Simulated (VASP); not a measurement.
Given:

```
CELL_PARAMETERS angstrom
      5.63061     0.00000     0.00000
      0.00000     5.63061     0.00000
      0.00000     0.00000     5.63061
ATOMIC_POSITIONS crystal
  Ru 0.01288 0.48993 0.50309
  Ru 0.51121 0.51027 0.00299
  Ru 0.49474 0.99027 0.50943
  Ru 0.00523 0.00554 0.01000
  S  0.37702 0.09852 0.90211
  S  0.60853 0.89359 0.09953
  S  0.11879 0.90155 0.38884
  S  0.90619 0.11539 0.61211
  S  0.86416 0.38720 0.11013
  S  0.11270 0.59398 0.87350
  S  0.61167 0.63530 0.60071
  S  0.37689 0.37846 0.38757
```

Method: PBE GGA, VASP's PBE PAW potentials (set 64) (plane waves; VASP 6.6.1). Settings: 300 eV cut-off, 3×3×3 Γ-centred mesh, Gaussian smearing of 0.010 eV, potentials Ru_pv S.

At this cut-off the stress carries a Pulay error, which pulls relaxed volumes low.

Task: Predict the energy per atom (σ→0), pressure, largest force.

Result: 
energy per atom (σ→0): -6.273 eV/atom
pressure: 4.22 GPa
largest force: 3.008 eV/Å

Only differences to runs with the same potentials and settings are physical.

The structure comes from a computed database's RuS2 entry; how it stands against other phases isn't given here. The cell was not relaxed at this level.
